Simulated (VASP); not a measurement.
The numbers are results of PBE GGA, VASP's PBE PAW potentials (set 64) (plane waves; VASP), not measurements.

A VASP calculation is set up with these files.

File POSCAR:
```
Ga37N36
1
    4.8683178924    -8.4321738171     0.0000000000
    4.8683178924     8.4321738171     0.0000000000
    0.0000000000     0.0000000000    10.5562839808
Ga N
37 36
Direct
  0.2222220000   0.1111110000   0.2500000000
  0.1111110000   0.2222220000   0.0000000000
  0.2252070000   0.1151630000   0.7480360000
  0.1075820000   0.2211740000   0.4992540000
  0.2222220000   0.4444440000   0.2500000000
  0.1111110000   0.5555560000   0.0000000000
  0.2260990000   0.4435850000   0.7485860000
  0.1111110000   0.5555560000   0.5000000000
  0.2222220000   0.7777780000   0.2500000000
  0.1111110000   0.8888890000   0.0000000000
  0.2222220000   0.7777780000   0.7500000000
  0.1111110000   0.8888890000   0.5000000000
  0.5555560000   0.1111110000   0.2500000000
  0.4444440000   0.2222220000   0.0000000000
  0.5555560000   0.1111110000   0.7500000000
  0.4461440000   0.2185300000   0.4976840000
  0.5555560000   0.4444440000   0.2500000000
  0.4444440000   0.5555560000   0.0000000000
  0.5498240000   0.4400290000   0.7534860000
  0.4397140000   0.5552520000   0.4992920000
  0.5555560000   0.7777780000   0.2500000000
  0.4444440000   0.8888890000   0.0000000000
  0.5555560000   0.7777780000   0.7500000000
  0.4444440000   0.8888890000   0.5000000000
  0.8888890000   0.1111110000   0.2500000000
  0.7777780000   0.2222220000   0.0000000000
  0.8888890000   0.1111110000   0.7500000000
  0.7777780000   0.2222220000   0.5000000000
  0.8888890000   0.4444440000   0.2500000000
  0.7777780000   0.5555560000   0.0000000000
  0.8888890000   0.4444440000   0.7500000000
  0.7777780000   0.5555560000   0.5000000000
  0.8888890000   0.7777780000   0.2500000000
  0.7777780000   0.8888890000   0.0000000000
  0.8888890000   0.7777780000   0.7500000000
  0.7777780000   0.8888890000   0.5000000000
  0.3350940000   0.3360530000   0.5994280000
  0.2201580000   0.1095420000   0.4359970000
  0.1111110000   0.2222220000   0.1885000000
  0.2222220000   0.1111110000   0.9385000000
  0.1104420000   0.2161160000   0.6865010000
  0.2230530000   0.4445900000   0.4340300000
  0.1111110000   0.5555560000   0.1885000000
  0.2222220000   0.4444440000   0.9385000000
  0.1111110000   0.5555560000   0.6885000000
  0.2222220000   0.7777780000   0.4385000000
  0.1111110000   0.8888890000   0.1885000000
  0.2222220000   0.7777780000   0.9385000000
  0.1111110000   0.8888890000   0.6885000000
  0.5555560000   0.1111110000   0.4385000000
  0.4444440000   0.2222220000   0.1885000000
  0.5555560000   0.1111110000   0.9385000000
  0.4437440000   0.2167000000   0.6892040000
  0.5519610000   0.4441200000   0.4357410000
  0.4444440000   0.5555560000   0.1885000000
  0.5555560000   0.4444440000   0.9385000000
  0.4470490000   0.5578830000   0.6904340000
  0.5555560000   0.7777780000   0.4385000000
  0.4444440000   0.8888890000   0.1885000000
  0.5555560000   0.7777780000   0.9385000000
  0.4444440000   0.8888890000   0.6885000000
  0.8888890000   0.1111110000   0.4385000000
  0.7777780000   0.2222220000   0.1885000000
  0.8888890000   0.1111110000   0.9385000000
  0.7777780000   0.2222220000   0.6885000000
  0.8888890000   0.4444440000   0.4385000000
  0.7777780000   0.5555560000   0.1885000000
  0.8888890000   0.4444440000   0.9385000000
  0.7777780000   0.5555560000   0.6885000000
  0.8888890000   0.7777780000   0.4385000000
  0.7777780000   0.8888890000   0.1885000000
  0.8888890000   0.7777780000   0.9385000000
  0.7777780000   0.8888890000   0.6885000000
```

File KPOINTS:
```
Automatic mesh
0
Gamma
1 1 1
0 0 0
```

INCAR:
```
! general
SYSTEM  = Ga37N36
PREC    = Normal
ENCUT   = 400
LREAL   = Auto
LASPH   = T   ! aspherical one-centre terms
ISYM    = 0
NELECT  = 293.0

! electronic loop
EDIFF   = 1E-5   ! SCF stop (eV)
NELM    = 100
NELMIN  = 4
ALGO    = Fast   ! Davidson, then RMM-DIIS
LMAXMIX = 4

! smearing
ISMEAR  = 0   ! Gaussian
SIGMA   = 0.05   ! width (eV)

! functional
GGA     = PE

! spin
ISPIN   = 2   ! spin-polarised
MAGMOM  = 73*0.0137
NUPDOWN = 1

! ions
IBRION  = 2
NSW     = 60   ! most ionic steps
ISIF    = 2   ! forces and stress, cell fixed
EDIFFG  = -0.03   ! ionic stop

! output
LWAVE   = T
LCHARG  = F
LORBIT  = 10
```

POTCAR, in this order: Ga N (PBE.64 set). Program: vasp_gam.

Output of the run:

### OSZICAR
```
...
DAV:   1    -0.418727501792E+03   -0.52604E-02   -0.31506E+00   736   0.451E+00    0.349E-01
RMM:   2    -0.418731765863E+03   -0.42641E-02   -0.57786E-02   739   0.518E-01    0.149E-01
RMM:   3    -0.418732343210E+03   -0.57735E-03   -0.10224E-02   809   0.197E-01    0.110E-01
RMM:   4    -0.418732154716E+03    0.18849E-03   -0.13981E-03   742   0.805E-02    0.523E-02
RMM:   5    -0.418732166654E+03   -0.11938E-04   -0.46467E-04   761   0.440E-02    0.244E-02
RMM:   6    -0.418732162212E+03    0.44416E-05   -0.96216E-05   698   0.193E-02
   9 F= -.41873216E+03 E0= -.41873216E+03  d E =-.641085E-01  mag=     1.0000
       N       E                     dE             d eps       ncg     rms          rms(c)
DAV:   1    -0.418755102364E+03   -0.22936E-01   -0.45769E+00   736   0.542E+00    0.469E-01
RMM:   2    -0.418760652919E+03   -0.55506E-02   -0.81546E-02   737   0.638E-01    0.220E-01
RMM:   3    -0.418760907406E+03   -0.25449E-03   -0.12412E-02   776   0.234E-01    0.133E-01
RMM:   4    -0.418760646708E+03    0.26070E-03   -0.22772E-03   743   0.100E-01    0.611E-02
RMM:   5    -0.418760681582E+03   -0.34874E-04   -0.62713E-04   812   0.482E-02    0.275E-02
RMM:   6    -0.418760683752E+03   -0.21697E-05   -0.12595E-04   738   0.208E-02    0.146E-02
RMM:   7    -0.418760685270E+03   -0.15181E-05   -0.21084E-05   463   0.934E-03
  10 F= -.41876069E+03 E0= -.41876069E+03  d E =-.285231E-01  mag=     1.0000
       N       E                     dE             d eps       ncg     rms          rms(c)
DAV:   1    -0.418760964676E+03   -0.28092E-03   -0.64215E-02   896   0.642E-01    0.557E-02
RMM:   2    -0.418761043785E+03   -0.79110E-04   -0.11260E-03   736   0.750E-02    0.258E-02
RMM:   3    -0.418761048878E+03   -0.50927E-05   -0.17432E-04   776   0.278E-02    0.157E-02
RMM:   4    -0.418761045889E+03    0.29888E-05   -0.31681E-05   503   0.119E-02
  11 F= -.41876105E+03 E0= -.41876105E+03  d E =-.288837E-01  mag=     1.0000
       N       E                     dE             d eps       ncg     rms          rms(c)
DAV:   1    -0.418768666021E+03   -0.76171E-02   -0.20495E+00   736   0.365E+00    0.275E-01
RMM:   2    -0.418771314655E+03   -0.26486E-02   -0.36314E-02   737   0.411E-01    0.120E-01
RMM:   3    -0.418771561951E+03   -0.24730E-03   -0.58327E-03   789   0.155E-01    0.862E-02
RMM:   4    -0.418771429067E+03    0.13288E-03   -0.10038E-03   745   0.676E-02    0.331E-02
RMM:   5    -0.418771445252E+03   -0.16185E-04   -0.24998E-04   808   0.315E-02    0.170E-02
RMM:   6    -0.418771445118E+03    0.13468E-06   -0.48359E-05   568   0.137E-02
  12 F= -.41877145E+03 E0= -.41877145E+03  d E =-.103992E-01  mag=     1.0000
       N       E                     dE             d eps       ncg     rms          rms(c)
DAV:   1    -0.418771777204E+03   -0.33195E-03   -0.32845E-01   832   0.146E+00    0.111E-01
RMM:   2    -0.418772213522E+03   -0.43632E-03   -0.58787E-03   737   0.166E-01    0.493E-02
RMM:   3    -0.418772255317E+03   -0.41795E-04   -0.95836E-04   793   0.626E-02    0.351E-02
RMM:   4    -0.418772234887E+03    0.20429E-04   -0.16672E-04   746   0.275E-02    0.133E-02
RMM:   5    -0.418772237411E+03   -0.25235E-05   -0.36459E-05   503   0.126E-02
  13 F= -.41877224E+03 E0= -.41877224E+03  d E =-.111915E-01  mag=     1.0000
       N       E                     dE             d eps       ncg     rms          rms(c)
DAV:   1    -0.418773889424E+03   -0.16545E-02   -0.15641E+00   736   0.319E+00    0.261E-01
RMM:   2    -0.418776218257E+03   -0.23288E-02   -0.30829E-02   740   0.388E-01    0.121E-01
RMM:   3    -0.418776440322E+03   -0.22206E-03   -0.50165E-03   805   0.143E-01    0.860E-02
RMM:   4    -0.418776300420E+03    0.13990E-03   -0.89791E-04   744   0.653E-02    0.296E-02
RMM:   5    -0.418776308677E+03   -0.82579E-05   -0.20193E-04   820   0.288E-02    0.188E-02
RMM:   6    -0.418776302820E+03    0.58577E-05   -0.57310E-05   596   0.141E-02
  14 F= -.41877630E+03 E0= -.41877630E+03  d E =-.406541E-02  mag=     1.0000
       N       E                     dE             d eps       ncg     rms          rms(c)
DAV:   1    -0.418776380617E+03   -0.71940E-04   -0.32971E-02   864   0.463E-01    0.372E-02
RMM:   2    -0.418776421910E+03   -0.41293E-04   -0.61882E-04   739   0.547E-02    0.163E-02
RMM:   3    -0.418776425973E+03   -0.40631E-05   -0.10106E-04   670   0.202E-02    0.116E-02
RMM:   4    -0.418776422803E+03    0.31709E-05   -0.14786E-05   444   0.863E-03
  15 F= -.41877642E+03 E0= -.41877642E+03  d E =-.418539E-02  mag=     1.0000
       N       E                     dE             d eps       ncg     rms          rms(c)
DAV:   1    -0.418777432065E+03   -0.10061E-02   -0.30822E-01   736   0.142E+00    0.115E-01
RMM:   2    -0.418777855982E+03   -0.42392E-03   -0.60051E-03   737   0.173E-01    0.549E-02
RMM:   3    -0.418777890415E+03   -0.34433E-04   -0.96464E-04   803   0.630E-02    0.376E-02
RMM:   4    -0.418777865025E+03    0.25390E-04   -0.17488E-04   747   0.282E-02    0.152E-02
RMM:   5    -0.418777866872E+03   -0.18469E-05   -0.39674E-05   514   0.131E-02
  16 F= -.41877787E+03 E0= -.41877787E+03  d E =-.144407E-02  mag=     1.0000
       N       E                     dE             d eps       ncg     rms          rms(c)
DAV:   1    -0.418777868454E+03   -0.34296E-05   -0.54073E-04   800   0.592E-02    0.573E-03
RMM:   2    -0.418777868704E+03   -0.24994E-06   -0.87859E-06   443   0.657E-03    0.267E-03
RMM:   3    -0.418777868622E+03    0.82386E-07   -0.86975E-07   328   0.239E-03    0.151E-03
RMM:   4    -0.418777868570E+03    0.51645E-07   -0.27182E-07   184   0.153E-03
  17 F= -.41877787E+03 E0= -.41877787E+03  d E =-.144577E-02  mag=     1.0000
       N       E                     dE             d eps       ncg     rms          rms(c)
DAV:   1    -0.418778302949E+03   -0.43433E-03   -0.36988E-01   736   0.155E+00    0.103E-01
RMM:   2    -0.418778746879E+03   -0.44393E-03   -0.59377E-03   737   0.168E-01    0.453E-02
RMM:   3    -0.418778804398E+03   -0.57519E-04   -0.10055E-03   806   0.638E-02    0.341E-02
RMM:   4    -0.418778782145E+03    0.22253E-04   -0.14324E-04   747   0.262E-02    0.152E-02
RMM:   5    -0.418778782958E+03   -0.81353E-06   -0.39181E-05   538   0.133E-02
  18 F= -.41877878E+03 E0= -.41877878E+03  d E =-.914388E-03  mag=     1.0000
       N       E                     dE             d eps       ncg     rms          rms(c)
DAV:   1    -0.418778795207E+03   -0.13062E-04   -0.44140E-03   864   0.170E-01    0.109E-02
RMM:   2    -0.418778799264E+03   -0.40573E-05   -0.61710E-05   597   0.169E-02    0.457E-03
RMM:   3    -0.418778799494E+03   -0.22980E-06   -0.83729E-06   434   0.635E-03    0.305E-03
RMM:   4    -0.418778799304E+03    0.19021E-06   -0.13754E-06   326   0.266E-03
  19 F= -.41877880E+03 E0= -.41877880E+03  d E =-.930733E-03  mag=     1.0000
       N       E                     dE             d eps       ncg     rms          rms(c)
DAV:   1    -0.418778822877E+03   -0.23383E-04   -0.32211E-01   736   0.144E+00    0.100E-01
RMM:   2    -0.418779266800E+03   -0.44392E-03   -0.55369E-03   736   0.158E-01    0.422E-02
RMM:   3    -0.418779320900E+03   -0.54100E-04   -0.92470E-04   803   0.596E-02    0.312E-02
RMM:   4    -0.418779300845E+03    0.20054E-04   -0.12274E-04   743   0.245E-02    0.132E-02
RMM:   5    -0.418779301585E+03   -0.73997E-06   -0.34380E-05   521   0.126E-02
  20 F= -.41877930E+03 E0= -.41877930E+03  d E =-.502281E-03  mag=     1.0000
       N       E                     dE             d eps       ncg     rms          rms(c)
DAV:   1    -0.418779314642E+03   -0.13796E-04   -0.13096E-02   800   0.291E-01    0.193E-02
RMM:   2    -0.418779330647E+03   -0.16006E-04   -0.20758E-04   723   0.305E-02    0.808E-03
RMM:   3    -0.418779331913E+03   -0.12661E-05   -0.29972E-05   519   0.113E-02    0.555E-03
RMM:   4    -0.418779331308E+03    0.60517E-06   -0.47587E-06   436   0.477E-03
  21 F= -.41877933E+03 E0= -.41877933E+03  d E =-.532004E-03  mag=     1.0000
```

File OUTCAR:
```
------------------------ aborting loop because EDIFF is reached ----------------------------------------
  FORCE on cell =-STRESS in cart. coord.  units (eV):
  Direction    XX          YY          ZZ          XY          YZ          ZX
  --------------------------------------------------------------------------------------
  Total       44.7498822     45.2147254     37.0755558      0.1820835     -0.0004051     -0.0167888
  in kB       82.7261739     83.5854990     68.5391497      0.3366058     -0.0007489     -0.0310363
  external PRESSURE =      78.2836075 kB  Pullay stress =       0.0000000 kB
  volume of cell :      866.68
      direct lattice vectors                 reciprocal lattice vectors
     4.868317892 -8.432173817  0.000000000     0.102704879 -0.059296690  0.000000000
     4.868317892  8.432173817  0.000000000     0.102704879  0.059296690  0.000000000
     0.000000000  0.000000000 10.556283981     0.000000000  0.000000000  0.094730305
  FREE ENERGIE OF THE ION-ELECTRON SYSTEM (eV)
  ---------------------------------------------------
  free  energy   TOTEN  =      -418.7793313082 eV

  energy  without entropy=     -418.7793313082  energy(sigma->0) =     -418.77933131

 total charge

# of ion       s       p       d       tot
------------------------------------------
    1        1.006   1.378   0.374   2.758
    2        1.009   1.357   0.364   2.730
    3        1.027   1.315   0.329   2.671
    4        0.997   1.314   0.353   2.664
    5        1.006   1.378   0.374   2.757
    6        1.011   1.380   0.372   2.762
    7        1.027   1.315   0.329   2.670
    8        1.012   1.379   0.372   2.763
    9        1.007   1.364   0.365   2.737
   10        1.011   1.380   0.372   2.763
   11        1.007   1.371   0.368   2.747
   12        1.012   1.380   0.372   2.764
   13        1.009   1.370   0.368   2.746
   14        1.009   1.357   0.364   2.729
   15        1.027   1.436   0.390   2.854
   16        0.997   1.315   0.353   2.665
   17        1.006   1.377   0.373   2.756
   18        1.009   1.357   0.364   2.730
   19        1.029   1.311   0.326   2.666
   20        0.997   1.316   0.353   2.666
   21        1.009   1.369   0.367   2.744
   22        1.008   1.375   0.370   2.753
   23        1.028   1.437   0.390   2.855
   24        1.008   1.353   0.361   2.723
   25        1.009   1.368   0.367   2.744
   26        1.008   1.375   0.370   2.752
   27        1.027   1.436   0.390   2.852
   28        1.008   1.353   0.361   2.723
   29        1.007   1.364   0.365   2.736
   30        1.010   1.381   0.372   2.763
   31        1.008   1.372   0.368   2.747
   32        1.012   1.379   0.372   2.763
   33        1.007   1.365   0.365   2.737
   34        1.008   1.374   0.370   2.752
   35        1.008   1.372   0.368   2.748
   36        1.008   1.353   0.361   2.723
   37        1.384   1.338   0.294   3.015
   38        1.257   2.436   0.000   3.693
   39        1.249   2.449   0.000   3.698
   40        1.252   2.450   0.000   3.703
   41        1.287   2.373   0.000   3.660
   42        1.257   2.436   0.000   3.693
   43        1.247   2.458   0.000   3.705
   44        1.252   2.451   0.000   3.703
   45        1.251   2.451   0.000   3.702
   46        1.249   2.450   0.000   3.699
   47        1.247   2.458   0.000   3.705
   48        1.250   2.447   0.000   3.698
   49        1.251   2.452   0.000   3.702
   50        1.252   2.453   0.000   3.705
   51        1.249   2.449   0.000   3.698
   52        1.249   2.451   0.000   3.700
   53        1.288   2.372   0.000   3.660
   54        1.257   2.435   0.000   3.692
   55        1.249   2.449   0.000   3.698
   56        1.252   2.451   0.000   3.703
   57        1.288   2.372   0.000   3.661
   58        1.252   2.453   0.000   3.704
   59        1.248   2.452   0.000   3.700
   60        1.249   2.451   0.000   3.700
   61        1.249   2.455   0.000   3.704
   62        1.252   2.452   0.000   3.704
   63        1.248   2.452   0.000   3.700
   64        1.249   2.451   0.000   3.700
   65        1.249   2.455   0.000   3.704
   66        1.249   2.450   0.000   3.699
   67        1.247   2.458   0.000   3.705
   68        1.250   2.447   0.000   3.697
   69        1.251   2.451   0.000   3.702
   70        1.249   2.450   0.000   3.699
   71        1.248   2.452   0.000   3.700
   72        1.250   2.447   0.000   3.697
   73        1.249   2.455   0.000   3.704
--------------------------------------------------
tot         82.894 138.488  13.443 234.825

 magnetization (x)

# of ion       s       p       d       tot
------------------------------------------
    1        0.001   0.000   0.000   0.001
    2        0.003   0.000   0.000   0.003
    3        0.011   0.014   0.005   0.031
    4        0.003   0.005   0.005   0.013
    5        0.001   0.000   0.000   0.001
    6        0.000   0.002   0.001   0.002
    7        0.011   0.014   0.005   0.031
    8        0.008   0.003   0.000   0.011
...
```
(Selected blocks of OUTCAR.)

CONTCAR:
```
Ga37N36
   1.00000000000000
     4.8683178924000003   -8.4321738171000007    0.0000000000000000
     4.8683178924000003    8.4321738171000007    0.0000000000000000
     0.0000000000000000    0.0000000000000000   10.5562839808000000
  Ga              N
    37    36
Direct
     0.2206229332838005    0.1080530510702854    0.2448201249871174
     0.1089035751777568    0.2209929818989583    0.0006464292367224
     0.2156559627269526    0.0975695753056939    0.7609585114262724
     0.1071754649396633    0.2200541159144993    0.4880779831513377
     0.2207457923295792    0.4457436286902571    0.2449150299198719
     0.1089610941879340    0.5576361373191036    0.0014529727926528
     0.2158444281416117    0.4508637753102090    0.7611652451258981
     0.1100367742285862    0.5561049798540616    0.4988338015540713
     0.2219105510156007    0.7775212620699854    0.2509680287802219
     0.1088537174110226    0.8842793351804955    0.0014862543174501
     0.2227898628119929    0.7777878664359141    0.7491710242711013
     0.1099413945760669    0.8868279314378765    0.4987420628228623
     0.5564558016223168    0.1100910101587787    0.2477778081089239
     0.4454730916936959    0.2208515405922678    0.0009072063080657
     0.5606173297698500    0.1056160704452976    0.7523685382169338
     0.4461309917959095    0.2195467649379808    0.4876284740345235
     0.5581754548213863    0.4457325684636826    0.2449216307920476
     0.4455828196666325    0.5577952472631559    0.0008323539538687
     0.5680006513683179    0.4504106049124140    0.7613621462525250
     0.4460586976276613    0.5595798168784792    0.4879544347346244
     0.5563842256999439    0.7794980108953092    0.2478997268184971
     0.4438969013575385    0.8885540209948846    0.0004624381967027
     0.5606216926521500    0.7877332614585025    0.7523452577299299
     0.4446717448401886    0.8889073309684616    0.4995098477692178
     0.8873142144365396    0.1102893245067879    0.2479653147624388
     0.7780452969181360    0.2226283518014385    0.0005196963576388
     0.8790419455725360    0.1058716605859357    0.7524341024563526
     0.7776165917315243    0.2218251195423493    0.4995432388718258
     0.8889199236938493    0.4446700573692889    0.2510644659967515
     0.7821759055603047    0.5576295365271626    0.0015619038677921
     0.8882472240529098    0.4433469322838449    0.7492667061418605
     0.7787614321558450    0.5559783240616185    0.4989863193752127
     0.8888855644681685    0.7775577012191462    0.2510110583527117
     0.7780486520510501    0.8885645209323214    0.0005273501533198
     0.8882574520645424    0.7776950552469943    0.7492384795530883
     0.7775965176426516    0.8889310587502322    0.4995166547068953
     0.3336658787968742    0.3331291940909203    0.6275742824617958
     0.2173674709431655    0.1015882373807171    0.4299665900227949
     0.1100664133896311    0.2216316766146814    0.1877741762692420
     0.2209303617053918    0.1083993206681834    0.9448230939044885
     0.0941902997543475    0.2133932761070692    0.6896668529298829
     0.2174819767358708    0.4488153467922945    0.4300660086150490
     0.1093324943544891    0.5571438578223943    0.1872329540941448
     0.2210289294726395    0.4456017115583130    0.9449307396111967
     0.1094808226614945    0.5565274703569727    0.6878310392457856
     0.2224438410946063    0.7777229623054709    0.4386689104784611
     0.1092430847651742    0.8852616561288519    0.1872419161108011
     0.2227575528230225    0.7779111918827468    0.9367612049474178
     0.1093605740970389    0.8855911350797581    0.6877000389824867
     0.5574428832696778    0.1090779931952192    0.4347852568301669
     0.4448920728352290    0.2215181576966975    0.1880138291872935
     0.5565117279704043    0.1100723133842782    0.9399300385314342
     0.4525326866864874    0.2124661270528507    0.6890438343006255
     0.5640749742373151    0.4486587427012070    0.4301215701043405
     0.4449214476513053    0.5566144101956012    0.1879107093033170
     0.5580099621381513    0.4455222938813263    0.9452193528512788
     0.4527011540016503    0.5729491001339405    0.6892010848492695
     0.5573318331203718    0.7813722664970127    0.4349269430963625
     0.4429978856780643    0.8881274035398488    0.1874968003597877
     0.5565276564976037    0.7796583735621145    0.9399159188650849
     0.4440579431275584    0.8884346125555298    0.6875188675956081
     0.8853791570379140    0.1092905237880584    0.4350496614255842
     0.7785098576292397    0.2235368290592285    0.1875766304782445
     0.8869954602625213    0.1100833591899393    0.9399406756367870
     0.7779484064661665    0.2221850909560379    0.6875484152665979
     0.8884242381608870    0.4440435213005652    0.4387387019802572
     0.7810859124155748    0.5571834592909181    0.1872972471209690
     0.8886132906155274    0.4437749431792125    0.9368569919985934
     0.7799460446450875    0.5563993065325146    0.6879379203516185
     0.8884023661557324    0.7775634988106932    0.4386765211411635
     0.7784561188838700    0.8882449317206179    0.1875915942260070
     0.8885909138225088    0.7779366998969343    0.9368333554561346
     0.7779476320031773    0.8885694738075994    0.6874606494725347
```

At this cut-off the stress carries a Pulay error, which pulls relaxed volumes low. The cell is charged, with a uniform compensating background. The supercell is sampled at Γ alone, which is coarse: total energies, pressure and levels can be off, energies of defects by several tenths of an eV.

The cell is a supercell with a defect, built from GaN (wurtzite): Ga_i, charge -2. Interstitial Ga is a donor in GaN, so this negative charge state is not expected to be stable: the extra electrons probably fill conduction-band states of the supercell rather than a defect level in the gap.
